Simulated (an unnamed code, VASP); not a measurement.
# Cross-check of KLiF3 between VASP and the unnamed code, part 3 of 3

One calculation is typed for both programs; each brings its own data sets. How far apart do they land? The cell is generated by rule, not measured, and may not be a known phase. The cell is taken from a series of runs on this material, whose earlier steps may have relaxed, scaled, displaced or heated it; both programs get it as it stands.

VASP 6.6.1 and the unnamed code.

So far: The starting structure; the unnamed code: zone-centre phonons, LDA; VASP: zone-centre phonons, LDA.

### Step 3. VASP: zone-centre phonons, LDA (continued)

Level of this step: LDA; plane waves and PAW (K_sv, Li_sv, F); invented cell (VASP).

Numbers of over 12 decimals in the logs are rounded to 6 here.

From OUTCAR (step 3):

```text
ion  position               nearest neighbor table
   1  0.000  0.000  0.500-   5 2.64   5 2.64   3 2.70   3 2.70   4 2.70   4 2.70   4 2.70   3 2.70
                             3 2.70   4 2.70   5 2.76   5 2.76
   2  0.500  0.500  0.000-   3 1.91   4 1.91   3 1.91   4 1.91   5 1.91   5 1.91
   3  0.500  0.000  0.000-   2 1.91   2 1.91   1 2.70   1 2.70   1 2.70   1 2.70
   4  0.000  0.500  0.000-   2 1.91   2 1.91   1 2.70   1 2.70   1 2.70   1 2.70
   5  0.500  0.500  0.500-   2 1.91   2 1.91   1 2.64   1 2.64   1 2.76   1 2.76

  LATTYP: Found a base centered orthorhombic cell.
 ALAT       =     5.2704196542
 B/A-ratio  =     1.0488743226
 C/A-ratio  =     0.7253692257

 Subroutine GETGRP returns: Found  8 space group operations
 (whereof  8 operations were pure point group operations)

The static configuration has the point symmetry D_2h.

 Found    301 irreducible k-points:

   k-points           NKPTS =    301   k-points in BZ     NKDIM =    301   number of bands    NBANDS=     22

   dimension x,y,z NGX =    36 NGY =   36 NGZ =   36
   dimension x,y,z NGXF=    72 NGYF=   72 NGZF=   72

   ENCUT  =  750.0 eV  55.12 Ry    7.42 a.u.   8.53  8.53  8.54*2*pi/ulx,y,z

   NELECT =      33.0000    total number of electrons

 k-points in reciprocal lattice and weights: Automatic mesh
   0.00000000  0.00000000  0.00000000       0.001
   0.08333333  0.00000000  0.00000000       0.002
   0.16666667  0.00000000  0.00000000       0.002
   0.25000000  0.00000000  0.00000000       0.002
   0.33333333  0.00000000  0.00000000       0.002
   0.41666667  0.00000000  0.00000000       0.002
   0.50000000  0.00000000  0.00000000       0.001
   0.08333333  0.08333333  0.00000000       0.001
   0.16666667  0.08333333  0.00000000       0.002
[...]
0.41666667  0.25000000  0.08333333       0.005
[...]
POSITION                                       TOTAL-FORCE (eV/Angst)
 -----------------------------------------------------------------------------------
      0.00000      0.00000      1.91150        -0.000000      0.000000      0.000000
      2.63521      0.00000      0.00000         0.000000      0.000000      0.000000
      1.31760     -1.38200      0.00000         0.000000     -0.000000      0.000000
      1.31760      1.38200      0.00000        -0.000000      0.000000      0.000000
      2.63521      0.00000      1.91150        -0.000000     -0.000000      0.000000
 -----------------------------------------------------------------------------------
    total drift:                                0.000000      0.000000     -0.000000

 Eigenvectors and eigenvalues of the dynamical matrix
 ----------------------------------------------------

   1 f  =   14.544186 THz    91.383818 2PiTHz  485.141837 cm-1    60.149895 meV
             X         Y         Z           dx          dy          dz
      0.000000  0.000000  1.911500    -0.000000   -0.035036   -0.000000
      2.635210  0.000000  0.000000     0.000000    0.896909    0.000000
      1.317605 -1.382002  0.000000    -0.207789   -0.232344   -0.000000
      1.317605  1.382002  0.000000     0.207789   -0.232344   -0.000000
      2.635210  0.000000  1.911500    -0.000000   -0.002627    0.000000

   2 f  =   14.285101 THz    89.755935 2PiTHz  476.499667 cm-1    59.078403 meV
             X         Y         Z           dx          dy          dz
      0.000000  0.000000  1.911500    -0.000000   -0.000000   -0.046884
      2.635210  0.000000  0.000000     0.000000    0.000000    0.896502
      1.317605 -1.382002  0.000000    -0.000000   -0.000000   -0.002295
      1.317605  1.382002  0.000000     0.000000   -0.000000   -0.002295
      2.635210  0.000000  1.911500     0.000000   -0.000000   -0.440540

   3 f  =   13.941642 THz    87.597923 2PiTHz  465.043136 cm-1    57.657974 meV
             X         Y         Z           dx          dy          dz
      0.000000  0.000000  1.911500    -0.059863   -0.000000    0.000000
      2.635210  0.000000  0.000000     0.890160   -0.000000   -0.000000
      1.317605 -1.382002  0.000000    -0.214262   -0.236870   -0.000000
      1.317605  1.382002  0.000000    -0.214262    0.236870    0.000000
      2.635210  0.000000  1.911500    -0.000992    0.000000    0.000000

   4 f  =    8.119966 THz    51.019249 2PiTHz  270.852898 cm-1    33.581464 meV
             X         Y         Z           dx          dy          dz
      0.000000  0.000000  1.911500    -0.181961   -0.000000   -0.000000
      2.635210  0.000000  0.000000    -0.314966   -0.000000    0.000000
      1.317605 -1.382002  0.000000    -0.056399   -0.519004   -0.000000
      1.317605  1.382002  0.000000    -0.056399    0.519004   -0.000000
      2.635210  0.000000  1.911500     0.567975    0.000000    0.000000

   5 f  =    7.836512 THz    49.238258 2PiTHz  261.397906 cm-1    32.409195 meV
             X         Y         Z           dx          dy          dz
      0.000000  0.000000  1.911500    -0.000000    0.000000   -0.126203
      2.635210  0.000000  0.000000    -0.000000    0.000000   -0.309818
      1.317605 -1.382002  0.000000     0.000000   -0.000000    0.500435
      1.317605  1.382002  0.000000    -0.000000    0.000000    0.500435
      2.635210  0.000000  1.911500     0.000000   -0.000000   -0.622266

   6 f  =    7.580114 THz    47.627259 2PiTHz  252.845377 cm-1    31.348817 meV
             X         Y         Z           dx          dy          dz
      0.000000  0.000000  1.911500    -0.000000    0.099330   -0.000000
      2.635210  0.000000  0.000000    -0.000000    0.305458    0.000000
      1.317605 -1.382002  0.000000     0.571712    0.073518   -0.000000
      1.317605  1.382002  0.000000    -0.571712    0.073518   -0.000000
      2.635210  0.000000  1.911500     0.000000   -0.481986    0.000000

   7 f  =    6.293621 THz    39.543988 2PiTHz  209.932604 cm-1    26.028314 meV
             X         Y         Z           dx          dy          dz
      0.000000  0.000000  1.911500     0.494669    0.000000    0.000000
      2.635210  0.000000  0.000000    -0.165719    0.000000    0.000000
      1.317605 -1.382002  0.000000     0.022352   -0.392760   -0.000000
      1.317605  1.382002  0.000000     0.022352    0.392760    0.000000
      2.635210  0.000000  1.911500    -0.646776   -0.000000    0.000000

   8 f  =    5.596297 THz    35.162568 2PiTHz  186.672360 cm-1    23.144413 meV
             X         Y         Z           dx          dy          dz
      0.000000  0.000000  1.911500    -0.000000   -0.000000    0.000000
      2.635210  0.000000  0.000000     0.000000    0.000000   -0.000000
      1.317605 -1.382002  0.000000     0.000000   -0.000000    0.707107
      1.317605  1.382002  0.000000     0.000000    0.000000   -0.707107
      2.635210  0.000000  1.911500    -0.000000    0.000000   -0.000000

   9 f  =    5.466849 THz    34.349222 2PiTHz  182.354439 cm-1    22.609059 meV
             X         Y         Z           dx          dy          dz
      0.000000  0.000000  1.911500    -0.588483    0.000000    0.000000
      2.635210  0.000000  0.000000     0.129960   -0.000000   -0.000000
      1.317605 -1.382002  0.000000     0.510154   -0.142328   -0.000000
      1.317605  1.382002  0.000000     0.510154    0.142328    0.000000
      2.635210  0.000000  1.911500    -0.275262    0.000000   -0.000000

  10 f  =    5.391287 THz    33.874454 2PiTHz  179.833968 cm-1    22.296560 meV
             X         Y         Z           dx          dy          dz
      0.000000  0.000000  1.911500     0.000000    0.493311    0.000000
      2.635210  0.000000  0.000000    -0.000000   -0.136967   -0.000000
      1.317605 -1.382002  0.000000     0.218274   -0.498917    0.000000
      1.317605  1.382002  0.000000    -0.218274   -0.498917   -0.000000
      2.635210  0.000000  1.911500     0.000000    0.380475   -0.000000

  11 f  =    5.353941 THz    33.639801 2PiTHz  178.588235 cm-1    22.142109 meV
             X         Y         Z           dx          dy          dz
      0.000000  0.000000  1.911500     0.000000   -0.000000    0.780385
      2.635210  0.000000  0.000000    -0.000000    0.000000   -0.192824
      1.317605 -1.382002  0.000000    -0.000000    0.000000   -0.255232
      1.317605  1.382002  0.000000    -0.000000    0.000000   -0.255232
      2.635210  0.000000  1.911500     0.000000   -0.000000   -0.472790

  12 f  =    4.652030 THz    29.229569 2PiTHz  155.175032 cm-1    19.239243 meV
             X         Y         Z           dx          dy          dz
      0.000000  0.000000  1.911500    -0.000000    0.610267    0.000000
      2.635210  0.000000  0.000000    -0.000000   -0.140328    0.000000
      1.317605 -1.382002  0.000000    -0.286873   -0.056570    0.000000
      1.317605  1.382002  0.000000     0.286873   -0.056570   -0.000000
      2.635210  0.000000  1.911500     0.000000   -0.660976    0.000000

  13 f/i=    0.160254 THz     1.006908 2PiTHz    5.345510 cm-1     0.662758 meV
             X         Y         Z           dx          dy          dz
      0.000000  0.000000  1.911500    -0.610161   -0.000000    0.000000
      2.635210  0.000000  0.000000    -0.253099   -0.000000    0.000000
      1.317605 -1.382002  0.000000    -0.436067   -0.003131    0.000000
      1.317605  1.382002  0.000000    -0.436067    0.003131    0.000000
      2.635210  0.000000  1.911500    -0.428154   -0.000000    0.000000

  14 f/i=    0.175363 THz     1.101838 2PiTHz    5.849480 cm-1     0.725243 meV
             X         Y         Z           dx          dy          dz
      0.000000  0.000000  1.911500    -0.000000    0.610839   -0.000000
      2.635210  0.000000  0.000000    -0.000000    0.252583   -0.000000
      1.317605 -1.382002  0.000000     0.005442    0.434158   -0.000000
      1.317605  1.382002  0.000000    -0.005442    0.434158   -0.000000
      2.635210  0.000000  1.911500    -0.000000    0.431314   -0.000000

  15 f/i=    0.204661 THz     1.285925 2PiTHz    6.826768 cm-1     0.846411 meV
             X         Y         Z           dx          dy          dz
      0.000000  0.000000  1.911500    -0.000000   -0.000000   -0.610634
      2.635210  0.000000  0.000000    -0.000000   -0.000000   -0.251228
      1.317605 -1.382002  0.000000    -0.000000   -0.000000   -0.429437
      1.317605  1.382002  0.000000    -0.000000   -0.000000   -0.429437
      2.635210  0.000000  1.911500    -0.000000   -0.000000   -0.441791

 ELASTIC MODULI CONTR FROM IONIC RELAXATION (kBar)
 Direction    XX          YY          ZZ          XY          YZ          ZX
 --------------------------------------------------------------------------------
 XX           0.0000      0.0000      0.0000      0.0000      0.0000      0.0000
 YY           0.0000      0.0000      0.0000      0.0000      0.0000      0.0000
 ZZ           0.0000      0.0000      0.0000      0.0000      0.0000      0.0000
 XY           0.0000      0.0000      0.0000      0.0000      0.0000      0.0000
 YZ           0.0000      0.0000      0.0000      0.0000      0.0000      0.0000
 ZX           0.0000      0.0000      0.0000      0.0000      0.0000      0.0000
 --------------------------------------------------------------------------------
```

This run has no spin polarisation. Its electron count is odd, so without a moment it is a metal by construction.

### Step 4. Differences

Known differences besides the potentials themselves: VASP's run holds the zone centre alone; the cutoff is 420 eV in the unnamed code and 750 eV in VASP; VASP's log shows a relativistic correction to its local exchange, the unnamed code's none. Total energies have different zeros and are not compared.

The two programs side by side:

```csv
quantity,unnamed code,VASP,difference
optical mode 1 (cm⁻¹),153.2,155.2,-1.30 %
optical mode 2 (cm⁻¹),176.3,178.6,-1.25 %
optical mode 3 (cm⁻¹),177.1,179.8,-1.55 %
optical mode 4 (cm⁻¹),180.0,182.4,-1.29 %
optical mode 5 (cm⁻¹),182.2,186.7,-2.39 %
optical mode 6 (cm⁻¹),206.9,209.9,-1.43 %
optical mode 7 (cm⁻¹),252.7,252.8,-0.05 %
optical mode 8 (cm⁻¹),259.9,261.4,-0.56 %
optical mode 9 (cm⁻¹),269.2,270.9,-0.62 %
optical mode 10 (cm⁻¹),443.7,465.0,-4.58 %
optical mode 11 (cm⁻¹),447.8,476.5,-6.02 %
optical mode 12 (cm⁻¹),462.0,485.1,-4.78 %
```

Modes are paired by rising frequency, not by their patterns, so a pair may set unlike modes beside each other; they are those without the splitting of longitudinal modes.

### Step 5. What came out

- r.m.s. difference of the optical zone-centre modes, each program's sorted by frequency (zone-centre phonons, LDA): 12 cm⁻¹
- difference in optical mode 11 (zone-centre phonons, LDA): -6.0 %

**Reading.** The r.m.s. difference of the optical zone-centre modes, each program's sorted by frequency is 12 cm⁻¹ (zone-centre phonons, LDA). Among the rows given in per cent, the largest difference of the zone-centre phonons, LDA pair is in optical mode 11, -6.0 %. What causes the difference of the zone-centre phonons, LDA pair stays open here. Such differences can come from data sets, numerical settings and the points named under the comparisons, not from the functional's error against experiment.

Measured cost of the runs behind these results (DFPT phonons, LDA, KLiF3, 5 atoms, k-mesh 12×12×12), on shared hosts:

| program | cutoff | q-mesh | hardware | wall time |
| --- | --- | --- | --- | --- |
| VASP | 750 eV | – | 2 MPI ranks of Intel Xeon Platinum 8488C (Sapphire Rapids) | not given |
| unnamed code | 420 eV | 2×2×2 | 8 threads of Intel Xeon 6975P-C (Granite Rapids) | 4.3 min |

[Lines on the potential files, build, host, timing and source positions are cut from VASP's logs without a mark.]

[Logs are printed without paths, hosts, clocks, repeated set-up lines and the standing remarks that a program may print on its own settings, such as how far it seeks lower states.]

[Hosts, paths, dates, database ids (printed as entryN), source tags and the programs' standing remarks are cut or masked in the printed files.]

[VASP runs that did not converge can be left out without a line of their own.]
